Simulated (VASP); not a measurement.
```xyz
3
Lattice="3.7173 0.0000 0.0000 -1.8587 3.2193 0.0000 0.0000 0.0000 5.8201" Properties=species:S:1:pos:R:3 pbc="T T T"
Pt     0.0106    -0.0187    -0.0248
Se     1.8267     1.0727     4.5380
Se     0.0213     2.1653     1.3069
```

The numbers are results of PBE GGA, VASP's PBE PAW potentials (set 64) (plane waves; VASP), not measurements. Numerical set-up: 300 eV cut-off, 6×6×4 Γ-centred mesh, Gaussian smearing of 0.010 eV, potentials Pt Se.

At this cut-off the stress carries a Pulay error, which pulls relaxed volumes low.

Which forces act on the atoms, in eV/Å?

```
atom      Fx      Fy      Fz
----  ------  ------  ------
Pt1   -0.269   0.411   0.636
Se2    0.389  -0.131  -0.685
Se3   -0.119  -0.280   0.049
```

Give the stress tensor in GPa (positive for a compressed cell).

```
 4.05   0.83  -1.46
 0.83   3.63  -0.47
-1.46  -0.47   2.47
```
The pressure is its mean diagonal, 3.38 GPa.

The structure comes from a computed database's PtSe2 entry; how it stands against other phases isn't given here. The cell was not relaxed at this level, atoms are displaced from their ideal sites.
